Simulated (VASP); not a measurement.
VASP runs on LaPb3 (space group Pm-3m) share one base input (LDA (Ceperley-Alder, Perdew-Zunger), plane waves, VASP's LDA PAW potentials (set 64)) and change the settings named in each case.

File KPOINTS:
```
Automatic
0
Gamma
7 7 7
```

**POSCAR**
```
LaPb3
1
    4.9295160000     0.0000000000     0.0000000000
    0.0000000000     4.9295160000     0.0000000000
    0.0000000000     0.0000000000     4.9295160000
La Pb
1 3
Direct
  0.0000000000   0.0000000000   0.0000000000
  0.0000000000   0.5000000000   0.5000000000
  0.5000000000   0.0000000000   0.5000000000
  0.5000000000   0.5000000000   0.0000000000
```

**INCAR**
```
SYSTEM=LaPb3
PREC=Accurate; ENCUT=300; LREAL=.False.
LASPH=.True.
EDIFF=1E-6; NELM=100; ALGO=Normal
LMAXMIX=6
ISMEAR=0; SIGMA=0.136
ISIF=2
LWAVE=.False.; LCHARG=.False.
```

POTCAR, in this order: La Pb_d (LDA.64 set). Program: vasp_std.

| change | E(σ→0) (eV/atom) | pressure (GPa) | −TS (eV) |
|---|---|---|---|
| base run | -5.0835 | -3.67 | -0.0141 |
| GGA = PS, POTCAR La Pb_d (PBE.64 set) | -4.8239 | (withheld) | (withheld) |
| GGA_COMPAT = .FALSE., LNONCOLLINEAR = .TRUE., LSORBIT = .TRUE., MAGMOM = 0.0 0.0 0.0 0.0 0.0 0.0 0.0 0.0 0.0 0.0 0.0 0.0, program vasp_ncl | -5.5946 | -3.66 | -0.0226 |
| KPOINTS 3×3×3 Γ-centred mesh | -5.0720 | -3.97 | -0.0603 |

### Question
Fill in the missing entries.

### Answer

- GGA = PS, POTCAR La Pb_d (PBE.64 set), pressure (GPa): -2.07
- GGA = PS, POTCAR La Pb_d (PBE.64 set), −TS (eV): -0.0130

Energies of different potentials or functionals have different zeros.  Unless said otherwise, spin-orbit coupling is left out, though it shifts the bands of the heavy elements here. At 300 eV the pressure can carry a Pulay error.

Left out are runs that ran out of time, are held back, or changed the cell or the kind of run, fixed moments of cells without a moment, rows past the twelfth, gaps on odd meshes, pressures of charged cells and columns that move by less than the noise.

The structure comes from a computed database's LaPb3 entry; how it stands against other phases isn't given here. The cell was not relaxed at this level, its lattice was scaled by up to 2.5 %.
